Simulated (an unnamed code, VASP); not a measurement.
**Mg108S107 (V_S (F centre)): VASP beside the unnamed code**

Aim: how closely do two programs agree when they are given the same cell, functional and k mesh? The cell is taken from a series of runs on this material, whose earlier steps may have relaxed, scaled, displaced or heated it; both programs get it as it stands.

Calculated with the unnamed code; plane waves, with VASP 6.6.1 beside it; PBEsol.

**1. The structure**

The cell holds 215 atoms: 108 Mg and 107 S. Cell: a = 15.546 Å, b = 15.546 Å, c = 15.546 Å, α = 90.0°, β = 90.0°, γ = 90.0°. It derives from MgS (MgS (Fm-3m)). Nearest the centre at fractional (0.500, 0.500, 0.500): Mg54 at 2.69 Å, Mg55 at 2.69 Å, Mg56 at 2.69 Å, Mg60 at 2.69 Å, Mg67 at 2.69 Å, Mg90 at 2.69 Å, S161 at 3.61 Å, S163 at 3.61 Å.

**2. VASP: single point, PBEsol**

A single point takes one fixed geometry, so differences don't come from the geometry; what else differs is listed under the comparison.

Lines of VASP's logs that name or quote its potential files are left out.

Contents of INCAR:

```
SYSTEM = Mg108S107
PREC = Accurate
ENCUT = 520
EDIFF = 1E-06
NELM = 120
ISMEAR = -1
SIGMA = 0.01
LREAL = Auto
ALGO = Normal
GGA = PS
NBANDS = 579
LORBIT = 11
LWAVE = .FALSE.
LCHARG = .FALSE.
ISIF = 2
LASPH = .TRUE.
GGA_COMPAT = .FALSE.
EFERMI = MIDGAP
```

Contents of POSCAR:

```
Mg108S107
1.0
   15.5459412000      0.0000000000      0.0000000000
    0.0000000000     15.5459412000      0.0000000000
    0.0000000000      0.0000000000     15.5459412000
Mg S
108 107
Direct
    0.0001343663      0.0001213967      0.0000471108
    0.0001285459      0.1667722586      0.1666987094
[... 16 atom lines left out ...]
    0.1663329935      0.3330905919      0.5000483173
    0.1663266853      0.5001258338      0.3330199130
[... 3 atom lines left out ...]
    0.1663334599      0.5001292607      0.6670786889
[... 6 atom lines left out ...]
    0.1663306982      0.6671561426      0.5000494168
[... 10 atom lines left out ...]
    0.3331013995      0.1663248628      0.5000399152
[... 1 atom line left out ...]
    0.5001242800      0.1663263090      0.3330104200
[... 3 atom lines left out ...]
    0.5001264311      0.1663212348      0.6670770236
[... 1 atom line left out ...]
    0.3330885340      0.5001275817      0.1662473436
    0.5001195650      0.3330871848      0.1662489672
[... 1 atom line left out ...]
    0.3331697391      0.3331654647      0.3330955463
    0.3270290973      0.5001248687      0.5000410066
    0.5001278209      0.3270289270      0.5000476383
    0.5001188648      0.5001213390      0.3269450575
    0.3331760302      0.3331658584      0.6669978478
    0.3330981479      0.5001265603      0.8338361374
    0.5001280072      0.3330904259      0.8338353956
    0.5001253030      0.5001223562      0.6731117905
[... 4 atom lines left out ...]
    0.3331732970      0.6670744422      0.3330919945
[... 1 atom line left out ...]
    0.5001279843      0.6731789466      0.5000402611
[... 1 atom line left out ...]
    0.3331785939      0.6670744347      0.6670000758
[... 8 atom lines left out ...]
    0.6671554280      0.1663200955      0.5000444974
[... 7 atom lines left out ...]
    0.6671579799      0.5001142771      0.1662516874
[... 2 atom lines left out ...]
    0.6670799609      0.3331636406      0.3330857401
    0.6731805955      0.5001267463      0.5000478580
[... 2 atom lines left out ...]
    0.6670795433      0.3331692928      0.6669954098
[... 7 atom lines left out ...]
    0.6670839693      0.6670701024      0.3330855937
[... 3 atom lines left out ...]
    0.6670890300      0.6670737069      0.6670041101
[... 22 atom lines left out ...]
    0.1653457122      0.5001220814      0.5000500347
[... 23 atom lines left out ...]
    0.5001249108      0.1653480564      0.5000414988
[... 7 atom lines left out ...]
    0.5001180644      0.5001145027      0.1652652835
    0.3357047238      0.3357038050      0.5000470769
    0.3356965801      0.5001236521      0.3356208420
    0.5001217430      0.3357033428      0.3356217848
[... 1 atom line left out ...]
    0.3356963194      0.5001263595      0.6644686040
    0.5001273098      0.3357005868      0.6644654232
    0.5001255930      0.5001201227      0.8348109355
[... 4 atom lines left out ...]
    0.3357009215      0.6645499270      0.5000468344
[... 1 atom line left out ...]
    0.5001273106      0.6645425307      0.3356121022
    0.5001289757      0.8348827960      0.5000390631
[... 2 atom lines left out ...]
    0.5001356821      0.6645519943      0.6644716495
[... 17 atom lines left out ...]
    0.6645440666      0.3357076683      0.5000387372
    0.6645477135      0.5001174851      0.3356140499
[... 1 atom line left out ...]
    0.8348848415      0.5001227472      0.5000420784
[... 1 atom line left out ...]
    0.6645540278      0.5001224457      0.6644749038
[... 6 atom lines left out ...]
    0.6645587769      0.6645490189      0.5000405536
[... 6 atom lines left out ...]
    0.8333062098      0.8333002544      0.8332223901
```

Contents of KPOINTS:

```
Automatic mesh
0
Gamma
1 1 1
0 0 0
```

Potentials, in the order of the species: Mg and S (PBE family, release 64).

Run with:

```sh
> export OMP_NUM_THREADS=3
> mpirun -np 1 vasp_gam
```

Numbers of over 12 decimals in the logs are rounded to 6 here.

The program printed:

```text
[banner, memory and clock lines left out]
running    1 mpi-ranks, on    1 nodes
[...]
Offloading initialized ...    1 GPUs detected
[...]
|                                                                             |
|               ----> ADVICE to this user running VASP <----                  |
|                                                                             |
|     You enforced a specific xc type in the INCAR file but a different       |
|     [... a line on the potential file left out ...]
|     I HOPE YOU KNOW WHAT YOU ARE DOING!                                     |
|                                                                             |

 LDA part: xc-table for (Slater+PW92), standard interpolation
 POSCAR, INCAR and KPOINTS ok, starting setup
[...]
entering main loop
       N       E                     dE             d eps       ncg     rms          rms(c)
DAV:   1     0.632203342260E+04    0.63220E+04   -0.38522E+05  1166   0.133E+03
DAV:   2    -0.377450764429E+02   -0.63598E+04   -0.59688E+04  1732   0.238E+02
DAV:   3    -0.975230194681E+03   -0.93749E+03   -0.92899E+03  1380   0.932E+01
DAV:   4    -0.100952685988E+04   -0.34297E+02   -0.34190E+02  1412   0.190E+01
[...]
DAV:  14    -0.970832464275E+03    0.54907E-05   -0.56875E-06  1324   0.309E-03    0.225E-02
DAV:  15    -0.970832465795E+03   -0.15193E-05   -0.27444E-06   948   0.180E-03    0.155E-02
DAV:  16    -0.970832465670E+03    0.12470E-06   -0.11261E-06   724   0.126E-03
   1 F= -.97083247E+03 E0= -.97083247E+03  d E =-.155827E-09
```

Parts of OUTCAR (step 2):

```text
  FREE ENERGIE OF THE ION-ELECTRON SYSTEM (eV)
  ---------------------------------------------------
  free  energy   TOTEN  =      -970.8324656701 eV

  energy  without entropy=     -970.8324656699  energy(sigma->0) =     -970.83246567

[... 1 further part left out ...]
```

The PAW data sets were made with PBE, which is usual practice but a small mismatch for other functionals.

**3. The unnamed code: single point, PBEsol**

The unnamed code runs on its default PAW (the set named soft_2) files.

The same cell, functional, mesh and smearing now go to the unnamed code.

Contents of input.yaml:

```yaml
crystal:
  checkpoint: "../qp1_M1.relax_smeared.run"
  host: checkpoint
basis:
  ecutwfc: 420
  xc_grid: 2
hamiltonian:
  xc: pbesol
kpoints:
  mp_grid: { grid: [1, 1, 1] }
scf:
  occupations: { method: fermi_dirac, width: 0.01 }
  max_iter: 60
output:
  forces: true
  eigenvalues: true
  charged_corrections: { defect_position: [0.5, 0.5, 0.5] }
checkpoint:
  read: "../qp1_M1.relax_smeared.run"
  write: "../qp1_M1.point_neutral.run"
  compress: false
  write_wavefunctions: false
  write_every: 100000
```

Run with:

```sh
> dft run input.yaml --threads 12 --pin off --max-ram 56524MiB --backend cuda --events-out ev --progress --plain --runs-dir out --max-vram 78GiB
```

The program printed:

```text
Warning: at least one further symmetry operation maps every atom of the structure, as the run holds it, onto an atom to within 2.19e-5 (fractional), and is not used: no operation is sought that the at [...]
Warning: checkpoint.read: spin treatment differs: saved collinear, current unpolarized; the saved charge density seeds this run and the saved magnetisation is not carried: this deck is unpolarised; th [...]
checkpoint.read: the saved state was converged at a total charge of 1 e, and this run's is 0 e: a saved density that it takes is scaled to its electron count
crystal.checkpoint: the structure is that of <dir>, a `relax` run, at its step 5: its result, under pbesol at a charge of 1 e; 215 atoms read, 0 with a starting moment; this deck's charge is 0 e; crys [...]
Engine: dft, aarch64-unknown-linux-gnu
[...]
Pseudopotential: Mg, paw, valence charge 10, recommended cutoff 420 eV (normal), Mg.paw
Pseudopotential: S, paw, valence charge 6, recommended cutoff 420 eV (normal), S.paw
Functional definition: PBEsol
[...]
Bands: 1076, of which v1, the nominal top of the filled ones, is band 861 counted from 1 (860 counted from 0)
[...]
Space group: P1 (ITA 1), of the structure as read, at distance tolerance 1.6e-4 Å
k-points: 1
[...]
Functional: x = pbesol(κ = 0.804, μ = 0.123457), c = pbesol(β = 0.046)
[...]
SCF iter   1: F=—  HF=-301501.572524 eV  |F-HF|=—  |Δ(HF+E_count)|=         —  Δρ=2.05e-3  dr2=1.45e0  ethr=8.36e-5  ⟨swp⟩=20.0  Hψ=15359  notcnv=0  defer=22
preconditioner: auto → Resta (q_TF=auto, 2.396 Å⁻¹)  ε∞=4.0  [insulator: Δε(μ)=1.024 eV  Ē_g=10.167 eV  σ=0.010 eV  W_gap=1.00  n_scr=894 (ndim 8)  ℏωp=17.7 eV  f_vac=0.000  D(μ)=0.00/eV (n_scr^D=0)   [...]
[...]
SCF 1 converged in 9 iterations: F = -301501.267327 eV  dr2 = 1.81e-8
[...]
SCF converged after 9 iterations
[...]
```

Elapsed: 3.6 s, on 1 × NVIDIA GB200 (shared by up to 2 runs) with 12 threads of Arm Neoverse V2, shared host; peak memory 1.5 GiB.

**4. Differences**

Known differences besides the potentials themselves: the data sets hold 1722 valence electrons in the unnamed code (on its default PAW (the set named soft_2) files) and 858 in VASP; the cutoff is 420 eV in the unnamed code and 520 eV in VASP (PREC = Accurate, projectors in real space); the unnamed code makes its cores anew for this functional, VASP keeps those of its PBE data sets. Total energies have different zeros and are not compared.

Compared:

```csv
quantity,unnamed code,VASP,difference
gap on the k mesh (eV),0.456,0.458,-0.002
```

Forces on 10 of the 215 atoms, those with the largest forces and the largest differences (eV/Å; atoms numbered as in POSCAR):

| atom | unnamed code x, y, z | VASP x, y, z |
| --- | --- | --- |
| Mg54 | 0.585, 0.000, 0.000 | 0.583, 0.000, 0.000 |
| Mg55 | 0.000, 0.586, 0.000 | 0.000, 0.583, 0.000 |
| Mg56 | 0.000, 0.000, 0.585 | 0.000, 0.000, 0.583 |
| Mg60 | 0.000, 0.000, -0.585 | 0.000, 0.000, -0.582 |
| Mg67 | 0.000, -0.585, 0.000 | 0.000, -0.582, 0.000 |
| Mg90 | -0.585, 0.000, 0.000 | -0.582, 0.000, 0.000 |
| S112 | -0.017, -0.018, -0.017 | -0.014, -0.015, -0.016 |
| S120 | -0.017, -0.018, 0.017 | -0.014, -0.015, 0.016 |
| S123 | -0.017, -0.020, 0.000 | -0.014, -0.018, 0.000 |
| S196 | 0.224, -0.225, 0.000 | 0.224, -0.224, 0.000 |

The forces differ by 1.1 meV/Å r.m.s., which is 1.4 % of the r.m.s. force of 0.079 eV/Å (both taken over all components). A gap on the mesh is an upper bound, since the band edges may lie between its points.

**5. Results**

| Quantity | Value |
| --- | --- |
| r.m.s. force difference (single point, PBEsol) | 1.1 meV/Å |

In words: The r.m.s. force difference is 1.1 meV/Å (single point, PBEsol), within the 12 meV/Å picked in this series as the mark of a large difference. The data sets hold unlike numbers of valence electrons (1722 in the unnamed code and 858 in VASP), so part of the differences may come from the potentials. Such differences can come from data sets, numerical settings and the points named under the comparisons, not from the functional's error against experiment.

[Lines on the potential files, build, host, timing and source positions are cut from VASP's logs without a mark.]

[Logs are printed without paths, hosts, clocks, repeated set-up lines and the standing remarks that a program may print on its own settings, such as how far it seeks lower states.]

[Hosts, paths, dates, database ids (printed as entryN), source tags and the programs' standing remarks are cut or masked in the printed files.]

[VASP runs that did not converge can be left out without a line of their own.]
